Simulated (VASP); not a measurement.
# LaBi (Fm-3m) in VASP: relaxation of cell and atoms with PBEsol

Aim: the relaxation of cell and atoms of LaBi with PBEsol.

Everything below comes from runs of VASP 6.6.1. Logs are shortened: lines on timing, memory, paths and dates and some standing lists are left out, and cuts for length are marked.

## 1. The cell of the first run

It takes space group Fm-3m (No. 225, cubic). Conventional cell: a = 6.587 Å, b = 6.587 Å, c = 6.587 Å, α = 90.00°, β = 90.00°, γ = 90.00°. Within 4.3 Å of La (site symmetry m-3m) lie 6 Bi at 3.29 Å. Bi (site symmetry m-3m) has 6 La at 3.29 Å within 4.3 Å.

## 2. Relaxation of cell and atoms, PBEsol

Contents of INCAR:

```
SYSTEM = LaBi
PREC = Accurate
ENCUT = 500
EDIFF = 1E-7
ISMEAR = 0
SIGMA = 0.05
LREAL = .FALSE.
LASPH = .TRUE.
NELM = 200
ALGO = Normal
ISIF = 3
LWAVE = .FALSE.
LCHARG = .FALSE.
GGA = PS
IBRION = 2
NSW = 100
EDIFFG = -0.005
GGA_COMPAT = .FALSE.
NELMIN = 4
LMAXMIX = 6
```

Contents of KPOINTS:

```
regular mesh
0
G
  8 8 8
  0 0 0
```

Contents of POSCAR:

```
LaBi
1.0
    0.0000000000      3.2934053500      3.2934053500
    3.2934053500      0.0000000000      3.2934053500
    3.2934053500      3.2934053500      0.0000000000
La Bi
1 1
Direct
    0.5000000000      0.5000000000      0.5000000000
    0.0000000000      0.0000000000      0.0000000000
```

Potentials or basis: VASP PAW PBE potentials, release 64 (La, Bi_d).

The run is started by

```sh
$ cat potpaw_PBE.64/La/POTCAR potpaw_PBE.64/Bi_d/POTCAR > POTCAR
$ mpirun -np 1 vasp_std > vasp.out
```

OUTCAR:

```text
SYSTEM = LaBi
   PREC = Accurate
   ENCUT = 500
   EDIFF = 1E-7
   ISMEAR = 0
   LREAL = .FALSE.
   LASPH = .TRUE.
   NELM = 200
   ISIF = 3
   GGA = PS
   IBRION = 2
   NSW = 100
   EDIFFG = -0.005
   NELMIN = 4

 ion  position               nearest neighbor table
   1  0.500  0.500  0.500-   2 3.29   2 3.29   2 3.29   2 3.29   2 3.29   2 3.29
   2  0.000  0.000  0.000-   1 3.29   1 3.29   1 3.29   1 3.29   1 3.29   1 3.29

  LATTYP: Found a face centered cubic cell.
 ALAT       =     6.5868107000

  Lattice vectors:

 A1 = (   0.0000000000,   3.2934053500,   3.2934053500)
 A2 = (   3.2934053500,   0.0000000000,   3.2934053500)
 A3 = (   3.2934053500,   3.2934053500,   0.0000000000)

Analysis of symmetry for initial positions (statically):
=====================================================================
 Subroutine PRICEL returns:
 Original cell was already a primitive cell.

 Routine SETGRP: Setting up the symmetry group for a
 face centered cubic supercell.

 Subroutine GETGRP returns: Found 48 space group operations
 (whereof 48 operations were pure point group operations)
 out of a pool of 48 trial point group operations.

The static configuration has the point symmetry O_h .

Analysis of symmetry for dynamics (positions and initial velocities):
=====================================================================
 Subroutine PRICEL returns:
 Original cell was already a primitive cell.

 Routine SETGRP: Setting up the symmetry group for a
 face centered cubic supercell.

 Subroutine GETGRP returns: Found 48 space group operations
 (whereof 48 operations were pure point group operations)
 out of a pool of 48 trial point group operations.

The dynamic configuration has the point symmetry O_h .

 Subroutine INISYM returns: Found 48 space group operations
 (whereof 48 operations are pure point group operations),
 and found     1 'primitive' translations

----------------------------------------------------------------------------------------

                                     Primitive cell

  volume of cell :      71.4440

  direct lattice vectors                    reciprocal lattice vectors
     0.000000000  3.293405350  3.293405350    -0.151818542  0.151818542  0.151818542
     3.293405350  0.000000000  3.293405350     0.151818542 -0.151818542  0.151818542
     3.293405350  3.293405350  0.000000000     0.151818542  0.151818542 -0.151818542

  length of vectors
     4.657578512  4.657578512  4.657578512     0.262957429  0.262957429  0.262957429

  position of ions in fractional coordinates (direct lattice)
     0.500000000  0.500000000  0.500000000
     0.000000000  0.000000000  0.000000000

  ion indices of the primitive-cell ions
   primitive index   ion index
                 1           1
                 2           2

----------------------------------------------------------------------------------------

 KPOINTS: regular mesh

Automatic generation of k-mesh.
 Grid dimensions read from file:
 generate k-points for:    8    8    8

 Generating k-lattice:

  Cartesian coordinates                     Fractional coordinates (reciprocal lattice)
    -0.018977318  0.018977318  0.018977318     0.125000000  0.000000000  0.000000000
     0.018977318 -0.018977318  0.018977318     0.000000000  0.125000000  0.000000000
     0.018977318  0.018977318 -0.018977318     0.000000000  0.000000000  0.125000000

  Length of vectors
     0.032869679  0.032869679  0.032869679

  Shift w.r.t. Gamma in fractional coordinates (k-lattice)
     0.000000000  0.000000000  0.000000000

 Subroutine IBZKPT returns following result:
 ===========================================

 Found     29 irreducible k-points:

 Following reciprocal coordinates:
            Coordinates               Weight
  0.000000  0.000000  0.000000      1.000000
  0.125000  0.000000  0.000000      8.000000
  0.250000  0.000000  0.000000      8.000000
  0.375000  0.000000  0.000000      8.000000
  0.500000  0.000000  0.000000      4.000000
  0.125000  0.125000  0.000000      6.000000
[... 16 lines left out ...]
  0.500000  0.250000  0.125000     48.000000
 -0.375000  0.250000  0.125000     24.000000
 [... further k-points ...]
   k-points           NKPTS =     29   k-points in BZ     NKDIM =     29   number of bands    NBANDS=     17
   number of dos      NEDOS =    301   number of ions     NIONS =      2
   total plane-waves  NPLWV =  46656
   dimension x,y,z NGX =    36 NGY =   36 NGZ =   36
   dimension x,y,z NGXF=    72 NGYF=   72 NGZF=   72
   ions per type =               1   1
   NGX,Y,Z   is equivalent  to a cutoff of  12.85, 12.85, 12.85 a.u.
   NGXF,Y,Z  is equivalent  to a cutoff of  25.70, 25.70, 25.70 a.u.
 SYSTEM =  LaBi
   PREC   = accura    normal or accurate (medium, high low for compatibility)
   ISTART =      0    job   : 0-new  1-cont  2-samecut
   ICHARG =      2    charge: 1-file 2-atom 10-const
   ISPIN  =      1    spin polarized calculation?
   LNONCOLLINEAR =      F non collinear calculations
   LSORBIT =      F    spin-orbit coupling
   LASPH  =      T    aspherical Exc in radial PAW
   ENCUT  =  500.0 eV  36.75 Ry    6.06 a.u.   8.49  8.49  8.49*2*pi/ulx,y,z
   NELM   =    200;   NELMIN=  4; NELMDL= -5     # of ELM steps
   EDIFF  = 0.1E-06   stopping-criterion for ELM
   LREAL  =      F    real-space projection
   EDIFFG = -.5E-02   stopping-criterion for IOM
   NSW    =    100    number of steps for IOM
   IBRION =      2    ionic relax: 0-MD 1-quasi-New 2-CG
   NFREE  =      1    steps in history (QN), initial steepest desc. (CG)
   ISIF   =      3    stress and relaxation
   ISYM   =      2    0-nonsym 1-usesym 2-fastsym
   POTIM  = 0.5000    time-step for ionic-motion
   TEBEG  =    0.0;   TEEND  =   0.0 temperature during run
   PSTRESS=    0.0 pullay stress
   NELECT =      26.0000    total number of electrons
   NUPDOWN=      -1.0000    fix difference up-down
   EMIN   =  10.00;   EMAX   =-10.00  energy-range for DOS
   EFERMI =   0.00;   METHOD = LEGACY
   ISMEAR =     0;   SIGMA  =   0.05  broadening in eV -4-tet -1-fermi 0-gaus
   EFERMI_NEDOS =   21; number of points for ismear=-14 and -15
   IALGO  =     38    algorithm
   IMIX   =      4    mixing-type and parameters
     AMIX     =   0.40;   BMIX     =  1.00
     AMIX_MAG =   1.60;   BMIX_MAG =  1.00
  volume/ion in A,a.u.               =      35.72       241.06
  Fermi-wavevector in a.u.,A,eV,Ry     =   1.168810  2.208732 18.587163  1.366118
  Thomas-Fermi vector in A             =   2.305292
   LORBIT       =      0    0 simple, 1 ext, 2 COOP (PROOUT), +10 PAW based schemes
   GGA     = PS    functional components
   LHFCALC =     F    Hartree Fock is set to
   AEXX    =    0.0000 exact exchange contribution
   IVDW    =     0    specifies the selected vdW correction
   LEPSILON=     F    determine dielectric tensor
   LRPA    =     F    only Hartree local field effects (RPA)
 conjugate gradient relaxation of ions
 non-spin polarized calculation
 Gauss-broadening in eV      SIGMA  =   0.05
  energy-cutoff  :      500.00
  volume of cell :       71.44
 maximum number of plane-waves:      1839
 NGX is ok and might be reduce to    36
   NGX = 17   NGY = 17   NGZ = 17

--------------------------------------- Ionic step        1  -------------------------------------------

 number of electron      25.9999998 magnetization

 Free energy of the ion-electron system (eV)
  ---------------------------------------------------
  ext. energy  EPLUGINS =         0.00000000
  ---------------------------------------------------
  free energy    TOTEN  =       -11.77530602 eV

  energy without entropy =      -11.77458202  energy(sigma->0) =      -11.77494402

------------------------ aborting loop because EDIFF is reached ----------------------------------------

  FORCE on cell =-STRESS in cart. coord.  units (eV):
  Direction    XX          YY          ZZ          XY          YZ          ZX
  --------------------------------------------------------------------------------------
  -------------------------------------------------------------------------------------
  Total       -0.3594838     -0.3594838     -0.3594838      0.0000000      0.0000000     -0.0000000
  in kB       -8.0616579     -8.0616579     -8.0616579      0.0000000      0.0000000     -0.0000000
  external PRESSURE =      -8.0616579 kB  Pullay stress =       0.0000000 kB

 VOLUME and BASIS-vectors are now :
 -----------------------------------------------------------------------------
  energy-cutoff  :      500.00
  volume of cell :       71.44
      direct lattice vectors                 reciprocal lattice vectors
     0.000000000  3.293405350  3.293405350    -0.151818542  0.151818542  0.151818542
     3.293405350  0.000000000  3.293405350     0.151818542 -0.151818542  0.151818542
     3.293405350  3.293405350  0.000000000     0.151818542  0.151818542 -0.151818542
[... 37 lines left out ...]
 POSITION                                       TOTAL-FORCE (eV/Angst)
 -----------------------------------------------------------------------------------
      3.26485      3.26485      3.26485         0.000000      0.000000      0.000000
      3.26485      3.26485     -0.00000        -0.000000     -0.000000     -0.000000
 -----------------------------------------------------------------------------------
    total drift:                                0.000000      0.000000      0.000000

  FREE ENERGIE OF THE ION-ELECTRON SYSTEM (eV)
  ---------------------------------------------------
  free  energy   TOTEN  =       -11.7768641351 eV

  energy  without entropy=      -11.7762003515  energy(sigma->0) =      -11.77653224

--------------------------------------- Ionic step        3  -------------------------------------------

 number of electron      25.9999995 magnetization

 Free energy of the ion-electron system (eV)
  ---------------------------------------------------
  ext. energy  EPLUGINS =         0.00000000
  ---------------------------------------------------
  free energy    TOTEN  =       -11.77814773 eV

  energy without entropy =      -11.77747452  energy(sigma->0) =      -11.77781113

 E-fermi :   6.8077     XC(G=0):  -9.7491

 val. band max:        6.8074318347   @ k =   0.1250   0.1250   0.0000
 cond. band min:       7.1264182369   @ k =   0.2500   0.2500   0.0000
 fundamental gap:      0.3189864021
 Fermi energy:         6.8076549560

 k-point     1 :       0.0000    0.0000    0.0000
  band No.  band energies     occupation
      1     -25.8067      2.00000
      2     -14.7725      2.00000
      3     -14.7725      2.00000
      4     -14.7187      2.00000
      5     -14.7187      2.00000
      6     -14.7187      2.00000
[... 9 lines left out ...]
     16       8.0662      0.00000
     17       8.7181      0.00000
[... 441 lines left out ...]
 k-point    24 :      -0.3750    0.2500    0.1250
  band No.  band energies     occupation
      1     -25.7878      2.00000
      2     -14.7877      2.00000
      3     -14.7772      2.00000
      4     -14.7165      2.00000
      5     -14.7135      2.00000
      6     -14.7098      2.00000
[... 9 lines left out ...]
     16       8.8801      0.00000
     17       8.9838      0.00000

 [... further k-points ...]

------------------------ aborting loop because EDIFF is reached ----------------------------------------

  FORCE on cell =-STRESS in cart. coord.  units (eV):
  Direction    XX          YY          ZZ          XY          YZ          ZX
  --------------------------------------------------------------------------------------
  -------------------------------------------------------------------------------------
  Total       -0.0006411     -0.0006411     -0.0006411     -0.0000000     -0.0000000     -0.0000000
  in kB       -0.0146046     -0.0146046     -0.0146046     -0.0000000     -0.0000000     -0.0000000
  external PRESSURE =      -0.0146046 kB  Pullay stress =       0.0000000 kB

 VOLUME and BASIS-vectors are now :
 -----------------------------------------------------------------------------
  energy-cutoff  :      500.00
  volume of cell :       70.33
      direct lattice vectors                 reciprocal lattice vectors
     0.000000000  3.276234161  3.276234161    -0.152614244  0.152614244  0.152614244
     3.276234161  0.000000000  3.276234161     0.152614244 -0.152614244  0.152614244
     3.276234161  3.276234161 -0.000000000     0.152614244  0.152614244 -0.152614244

 POSITION                                       TOTAL-FORCE (eV/Angst)
 -----------------------------------------------------------------------------------
      3.27623      3.27623      3.27623        -0.000000      0.000000      0.000000
      0.00000      0.00000      0.00000         0.000000     -0.000000     -0.000000
 -----------------------------------------------------------------------------------
    total drift:                                0.000000      0.000000      0.000000

  FREE ENERGIE OF THE ION-ELECTRON SYSTEM (eV)
  ---------------------------------------------------
  free  energy   TOTEN  =       -11.7781477296 eV

  energy  without entropy=      -11.7774745240  energy(sigma->0) =      -11.77781113

 reached required accuracy - stopping structural energy minimisation
```

Run time: 5 min. Hardware: 1 thread of Intel Xeon (Emerald Rapids), shared host; peak memory 0.23 GiB.

Results:

```yaml
Free_energy: -11.7781 eV
Relaxed_volume: 35.17 Å³/atom
Relaxed_cell: a = 4.633 Å, b = 4.633 Å, c = 4.633 Å, α = 60.00°, β = 60.00°, γ = 60.00°
Space_group_after_relaxing_to_0.1_Å: Fm-3m (No. 225)
Energy_gained_by_relaxing: 1.4 meV/atom
Ionic_steps: 3
Pressure_after_relaxing: 0.0 GPa
Band_gap_on_the_k_mesh: zero (bands 13 and 14 overlap by 0.55 eV)
```

Step by step:
```
step  energy change (eV)  largest force (eV/Å)  pressure (GPa)  volume (Å³)
   1              0.0000                0.0000           -0.81        71.44
   2             -0.0016                0.0000            0.57        69.60
   3             -0.0028                0.0000            0.00        70.33
```

Final structure:
```yaml
crystal:
  lattice:
    - [0.00000, 3.27623, 3.27623]
    - [3.27623, 0.00000, 3.27623]
    - [3.27623, 3.27623, 0.00000]
  atoms:
    - { symbol: La, position: [0.50000, 0.50000, 0.50000] }
    - { symbol: Bi, position: [0.00000, 0.00000, 0.00000] }
```

Levels at points of the mesh, in eV from the Fermi level:
```
           k point  band 11  band 12  band 13  band 14  band 15  band 16
(0.00, 0.00, 0.00)     0.33     0.33     0.33     1.26     1.26     1.26
(0.50, 0.00, 0.00)    -3.29    -1.62    -1.62     1.81     2.05     2.05
(0.50, 0.50, 0.00)    -1.56    -0.24    -0.22    -0.22     2.09     2.12
```

Caveat: the PAW data sets were made with another functional, which shifts forces and pressure a little; spin-orbit coupling is left out, which moves the levels of the heavy elements.

The gap in the log of VASP goes by the Fermi energy; the results here count the filled bands.